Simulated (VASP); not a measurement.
Method: PBE GGA, VASP's PBE PAW potentials (set 64) (plane waves; VASP).

Input for VASP

File POSCAR:
```
LiZn36O36
1
    4.9323206951    -8.5430314022     0.0000000000
    4.9323206951     8.5430314022     0.0000000000
    0.0000000000     0.0000000000    10.5847754187
Zn O Li
36 36 1
Direct
  0.2220106457   0.1107414252   0.2511459835
  0.1104678121   0.2217242306   0.0031903185
  0.2158911395   0.0979828272   0.7590593494
  0.0983715978   0.2158358659   0.4900427643
  0.2218867152   0.4444738925   0.2511350702
  0.1100258721   0.5565045895   0.0036898188
  0.2157220476   0.4506725826   0.7590737740
  0.1105984401   0.5554365722   0.4998150090
  0.2232530259   0.7782712891   0.2508842375
  0.1099683838   0.8865216306   0.0037069527
  0.2223438862   0.7776232956   0.7510657559
  0.1107270496   0.8885586172   0.4997896689
  0.5571808846   0.1093931127   0.2459336443
  0.4447679255   0.2215787586   0.0033332740
  0.5537659309   0.1126303951   0.7483286759
  0.4507865043   0.2154884199   0.4900082655
  0.5554815176   0.4443448849   0.2511992121
  0.4446967019   0.5560988658   0.0033246098
  0.5683517989   0.4504836293   0.7592335917
  0.4504105539   0.5679923716   0.4900504060
  0.5570823831   0.7808358776   0.2460044197
  0.4445735429   0.8887722355   0.9965957081
  0.5535858846   0.7735939507   0.7482318775
  0.4434334359   0.8882217833   0.5013095748
  0.8857903936   0.1094675348   0.2459364592
  0.7778237058   0.2219959808   0.9965309720
  0.8927865494   0.1127767313   0.7482064161
  0.7781062083   0.2227882353   0.5013219107
  0.8882054819   0.4432873727   0.2508835620
  0.7797399205   0.5564444295   0.0037811342
  0.8887133665   0.4440653806   0.7510860881
  0.7773386559   0.5552720412   0.4999044589
  0.8882147536   0.7782565556   0.2508814985
  0.7776292628   0.8889563618   0.9965529578
  0.8887183605   0.7776005770   0.7512096862
  0.7780792586   0.8882529837   0.5014117102
  0.2235001384   0.1137040782   0.4425448868
  0.1106155224   0.2218745305   0.1926828766
  0.2218409435   0.1100991780   0.9444060219
  0.1210678160   0.2270620449   0.6857723362
  0.2232719916   0.4429978059   0.4424408877
  0.1108767707   0.5555510839   0.1925383056
  0.2217963043   0.4447142454   0.9444551536
  0.1096529762   0.5566693833   0.6893560303
  0.2224804303   0.7778751567   0.4402529408
  0.1109247268   0.8886819478   0.1925820022
  0.2212041885   0.7771145739   0.9402048399
  0.1096198579   0.8859336841   0.6893524344
  0.5586480044   0.1076711147   0.4360467758
  0.4445889286   0.2217705107   0.1927961643
  0.5546161638   0.1119373875   0.9376058165
  0.4396224777   0.2267509996   0.6857681890
  0.5522648875   0.4426375869   0.4425745845
  0.4445289993   0.5559306805   0.1927990062
  0.5561757515   0.4445728756   0.9445033160
  0.4393280567   0.5453386669   0.6857131385
  0.5587097592   0.7839976285   0.4361352986
  0.4435762883   0.8883631341   0.1863154519
  0.5544549254   0.7755007064   0.9375642201
  0.4445289413   0.8886243558   0.6902790188
  0.8824588154   0.1076285715   0.4361065858
  0.7781955078   0.2229169198   0.1862875617
  0.8910352922   0.1120701927   0.9374954526
  0.7777800634   0.2218735817   0.6902883813
  0.8882133384   0.4437445438   0.4402597446
  0.7775518682   0.5554489831   0.1926534945
  0.8893380177   0.4453693007   0.9402370539
  0.7803766377   0.5567112502   0.6894322987
  0.8883904028   0.7776563089   0.4402278315
  0.7780595824   0.8884504052   0.1862589535
  0.8892709005   0.7770955506   0.9403560831
  0.7776577253   0.8886975101   0.6903555164
  0.3334544009   0.3330292342   0.6242345303
```

**INCAR**
```
ALGO  =  Fast
EDIFF  =  1E-6
ENCUT  =  400
GGA  =  PE
ISMEAR  =  0
ISPIN  =  2
ISYM  =  0
LASPH  =  .True.
LCHARG  =  .False.
LHYPERFINE  =  .True.
LMAXMIX  =  4
LORBIT  =  11
LREAL  =  Auto
LWAVE  =  .True.
MAGMOM  =  73*0.0137
NELECT  =  647.0
NELM  =  100
NELMIN  =  4
NUPDOWN  =  1
PREC  =  Normal
SIGMA  =  0.05
SYSTEM  =  LiZn36O36
```

### KPOINTS
```
Automatic mesh
0
Gamma
1 1 1
0 0 0
```

POTCAR, in this order: Zn O Li (PBE.64 set). Program: vasp_gam. Read from the step before: WAVECAR.

The resulting files:

### OSZICAR
```
       N       E                     dE             d eps       ncg     rms          rms(c)
DAV:   1    -0.325750867737E+03   -0.32575E+03   -0.22977E-05  2184   0.455E-02    0.696E-03
RMM:   2    -0.325750866920E+03    0.81719E-06   -0.87999E-06  1720   0.831E-03    0.532E-03
RMM:   3    -0.325750866657E+03    0.26308E-06   -0.16149E-06  1147   0.314E-03    0.147E-03
RMM:   4    -0.325750866490E+03    0.16725E-06   -0.55709E-07  1089   0.130E-03
   1 F= -.32575087E+03 E0= -.32573649E+03  d E =-.287614E-01  mag=     1.0000
```

File OUTCAR:
```
------------------------ aborting loop because EDIFF is reached ----------------------------------------
  FORCE on cell =-STRESS in cart. coord.  units (eV):
  Direction    XX          YY          ZZ          XY          YZ          ZX
  --------------------------------------------------------------------------------------
  Total      -33.8092994    -33.2637398    -36.0141696     -0.0157861     -0.0003854     -0.0158060
  in kB      -60.7255981    -59.7457069    -64.6858122     -0.0283537     -0.0006922     -0.0283895
  external PRESSURE =     -61.7190391 kB  Pullay stress =       0.0000000 kB
  volume of cell :      892.02
      direct lattice vectors                 reciprocal lattice vectors
     4.932320695 -8.543031402  0.000000000     0.101372159 -0.058527234  0.000000000
     4.932320695  8.543031402  0.000000000     0.101372159  0.058527234  0.000000000
     0.000000000  0.000000000 10.584775419     0.000000000  0.000000000  0.094475316
 POSITION                                       TOTAL-FORCE (eV/Angst)
 -----------------------------------------------------------------------------------
      1.64124     -0.95058      2.65832        -0.001332     -0.003427     -0.000058
      1.63848      0.95047      0.03377        -0.013127      0.006691      0.001888
      1.54813     -1.00729      8.03447        -0.004784      0.000172      0.005944
      1.54977      1.00350      5.18699         0.007691     -0.007728      0.011217
      3.28670      1.90157      2.65821         0.002123      0.000665     -0.005479
      3.28754      3.81428      0.03906        -0.002655      0.011378     -0.001071
      3.28687      2.00719      8.03463        -0.000708     -0.000649      0.005330
      3.28510      3.80027      5.29043         0.002066     -0.008822     -0.001591
      4.93984      4.74154      2.65555        -0.000431      0.000091      0.003700
      4.91501      6.63412      0.03924        -0.006730     -0.002036      0.002353
      4.93216      4.74377      7.94986        -0.000956      0.007542     -0.008436
      4.92880      6.64504      5.29016         0.009606      0.001952     -0.000282
      3.28776     -3.82546      2.60315        -0.000073      0.008278     -0.002971
      3.28664     -1.90671      0.03528        -0.001327     -0.013584     -0.000585
      3.28688     -3.76863      7.92089         0.002332     -0.005634     -0.005879
      3.28628     -2.01016      5.18663        -0.004221      0.023893      0.010189
      4.93146     -0.94944      2.65889         0.009818     -0.004841     -0.005615
      4.93624      0.95171      0.03519         0.013028      0.004575      0.002688
      5.02522     -1.00695      8.03632        -0.001501      0.002353      0.000139
      5.02309      1.00451      5.18707        -0.000065     -0.003004      0.008799
      6.59904      1.91153      2.60390        -0.007069     -0.004789     -0.001100
      6.57649      3.79480     10.54874         0.000296      0.000096     -0.003129
      6.54608      1.87954      7.91987         0.010421      0.007262     -0.006966
      6.56815      3.79984      5.30625        -0.014660      0.005010     -0.008254
      4.90893     -6.63215      2.60318         0.004495     -0.002099      0.000628
      4.93143     -4.74845     10.54806        -0.002746      0.003251      0.001010
      4.95976     -6.66365      7.91960        -0.009766      0.008086     -0.007520
      4.93673     -4.74410      5.30638         0.010049      0.005425     -0.008971
      6.56735     -3.80095      2.65555        -0.002744     -0.000452      0.001266
      6.59049     -1.90762      0.04002         0.008125     -0.005011      0.000743
      6.57369     -3.79864      7.95008         0.003951      0.000756     -0.007247
      6.57286     -1.89712      5.29138        -0.001931      0.003539     -0.003450
      8.21957     -0.93938      2.65552        -0.001305     -0.000462     -0.000334
      8.22013      0.95107     10.54829        -0.003277     -0.000505     -0.004006
      8.21882     -0.94928      7.95139         0.006976     -0.001874     -0.008866
      8.21889      0.94122      5.30733        -0.001066     -0.014712     -0.009739
      1.66320     -0.93799      4.68424         0.012641      0.002568      0.009561
      1.63995      0.95049      2.03950         0.007497     -0.000358     -0.007124
      1.63724     -0.95461      9.99633        -0.002828      0.000812      0.017323
      1.71709      0.90551      7.25875         0.000889     -0.000114      0.005801
      3.28626      1.87712      4.68314        -0.002097     -0.007721      0.010093
      3.28704      3.79887      2.03797        -0.000135     -0.009878     -0.000369
      3.28744      1.90439      9.99685        -0.002260      0.000010      0.015046
      3.28652      3.81888      7.29668        -0.000179     -0.006425     -0.005239
      4.93407      4.74475      4.65998        -0.003587     -0.001669     -0.009273
      4.93038      6.64440      2.03844         0.004643      0.002122     -0.004523
      4.92403      4.74916      9.95186         0.005190     -0.003253      0.003261
      4.91039      6.63207      7.29664         0.003359      0.003262     -0.003336
      3.28650     -3.85271      4.61546         0.000258     -0.014525     -0.002146
      3.28670     -1.90354      2.04070         0.001067      0.006479     -0.009463
      3.28766     -3.78182      9.92435        -0.000962     -0.013911     -0.003605
      3.28677     -1.81857      7.25870         0.001831     -0.001774      0.008587
      4.90718     -0.93655      4.68455        -0.004842      0.000745      0.010879
      4.93459      0.95171      2.04073        -0.007353     -0.000800     -0.008322
      4.93601     -0.95343      9.99736         0.002520     -0.000839      0.018786
      4.85669      0.90565      7.25812        -0.000194     -0.000489      0.012621
      6.62266      1.92464      4.61639         0.002000     -0.000412     -0.000981
      6.56955      3.79983      1.97211        -0.002144     -0.000560      0.009600
      6.55977      1.88840      9.92391         0.011171      0.007192     -0.006671
      6.57554      3.79392      7.30645         0.007966     -0.003413     -0.003144
      4.88343     -6.61940      4.61609        -0.009860      0.006292     -0.002121
      4.93781     -4.74376      1.97181         0.001425      0.001938      0.009894
      4.94764     -6.65472      9.92318        -0.012511      0.007202     -0.003159
      4.93061     -4.74913      7.30655        -0.010022     -0.003671     -0.003794
      6.56964     -3.79711      4.66005         0.004730     -0.004244     -0.009567
      6.57479     -1.89743      2.03919        -0.002486     -0.001769     -0.005260
      6.58320     -3.79284      9.95220        -0.005359     -0.004572      0.003203
      6.59495     -1.91078      7.29749        -0.008098      0.006123     -0.005918
      8.21748     -0.94600      4.65971         0.000126     -0.003441     -0.008277
      8.21976      0.94307      1.97151        -0.000366     -0.001131      0.011472
      8.21905     -0.95832      9.95346         0.001038      0.007556     -0.001472
      8.21900      0.94862      7.30726        -0.000577      0.010626     -0.002873
      3.28731     -0.00363      6.60738        -0.000992      0.000656      0.006166
 -----------------------------------------------------------------------------------
    total drift:                                0.020887      0.007109     -0.014525
  FREE ENERGIE OF THE ION-ELECTRON SYSTEM (eV)
  ---------------------------------------------------
  free  energy   TOTEN  =      -325.7508664899 eV

  energy  without entropy=     -325.7221050640  energy(sigma->0) =     -325.73648578

 total charge

# of ion       s       p       d       tot
------------------------------------------
    1        0.437   0.451   9.884  10.771
    2        0.436   0.451   9.885  10.773
    3        0.449   0.455   9.883  10.787
    4        0.451   0.465   9.884  10.801
    5        0.437   0.451   9.884  10.771
    6        0.438   0.454   9.884  10.776
    7        0.449   0.455   9.883  10.787
    8        0.434   0.447   9.884  10.765
    9        0.437   0.453   9.884  10.773
   10        0.438   0.453   9.884  10.775
   11        0.438   0.456   9.887  10.781
...
```
(Selected blocks of OUTCAR.)

### OUTCAR
```
 val. band max:        0.9302335284   @ k =   0.0000   0.0000   0.0000

 cond. band min:       0.9314859737   @ k =   0.0000   0.0000   0.0000


 Fermi energy:         1.1936329570

 spin component 1

 k-point     1 :       0.0000    0.0000    0.0000
  band No.  band energies     occupation
      1     -16.8829      1.00000
      2     -16.5945      1.00000
      3     -16.5471      1.00000
      4     -16.4727      1.00000
      5     -16.4709      1.00000
      6     -16.4478      1.00000
      7     -16.4416      1.00000
      8     -16.4413      1.00000
      9     -16.4403      1.00000
     10     -16.3013      1.00000
     11     -16.2980      1.00000
     12     -16.2963      1.00000
     13     -16.2606      1.00000
     14     -16.2598      1.00000
     15     -16.2571      1.00000
     16     -16.2426      1.00000
     17     -16.2413      1.00000
     18     -16.2303      1.00000
     19     -16.2260      1.00000
     20     -16.2218      1.00000
     21     -16.2215      1.00000
     22     -16.1897      1.00000
     23     -16.1193      1.00000
     24     -16.1183      1.00000
     25     -16.1021      1.00000
     26     -16.1016      1.00000
     27     -16.0864      1.00000
     28     -16.0856      1.00000
     29     -16.0779      1.00000
     30     -16.0775      1.00000
     31     -16.0578      1.00000
     32     -16.0506      1.00000
     33     -16.0480      1.00000
     34     -16.0469      1.00000
     35     -16.0260      1.00000
     36     -16.0257      1.00000
     37      -5.0662      1.00000
     38      -4.9847      1.00000
     39      -4.9842      1.00000
     40      -4.9782      1.00000
     41      -4.9637      1.00000
     42      -4.9635      1.00000
     43      -4.9620      1.00000
     44      -4.9390      1.00000
     45      -4.9387      1.00000
     46      -4.9218      1.00000
     47      -4.9124      1.00000
     48      -4.9122      1.00000
     49      -4.8880      1.00000
...
```

At this cut-off the stress carries a Pulay error, which pulls relaxed volumes low. The cell is charged, with a uniform compensating background.  The supercell is sampled at Γ alone, which is coarse: total energies, pressure and levels can be off, energies of defects by several tenths of an eV.

The cell is a supercell with a defect, built from ZnO (wurtzite): Li_i, charge +2. Lithium gives up only one electron, so the second is missing from the host's valence band: PBE spreads this hole over many O atoms. The printed band maximum and minimum both lie in that band, so their difference isn't the band gap of ZnO.
